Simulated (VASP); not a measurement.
Input:

```
CELL_PARAMETERS angstrom
      2.59325     0.00000     0.00000
      0.00000     4.23476     0.00000
      0.00000     0.00000    24.60367
ATOMIC_POSITIONS crystal
  V  0.26448 0.75000 0.33438
  V  0.65629 0.25000 0.37681
  V  0.97937 0.75000 0.42517
  V  0.31776 0.25000 0.47698
  V  0.68224 0.75000 0.52302
  V  0.02063 0.25000 0.57483
  V  0.34371 0.75000 0.62319
  V  0.73552 0.25000 0.66562
```

Calculation: PBE GGA, VASP's PBE PAW potentials (set 64) (plane waves; VASP). Settings: PREC = Normal, 400 eV cut-off, 11×7×1 Γ-centred mesh, first-order Methfessel-Paxton smearing of 0.10 eV, potentials V_sv.

**Question.** Estimate the energy per atom (σ→0), band gap (on the k-mesh) with the smallest direct gap where there is one.

**Answer.** 
The band gap (on the k-mesh) is none (metal, semimetal or under 0.01 eV) and the energy per atom (σ→0) is -8.530 eV/atom.

The cell is a thin slab with vacuum, built from V (bcc): (211) face. The run is not spin-polarised, so no magnetic state was tried.
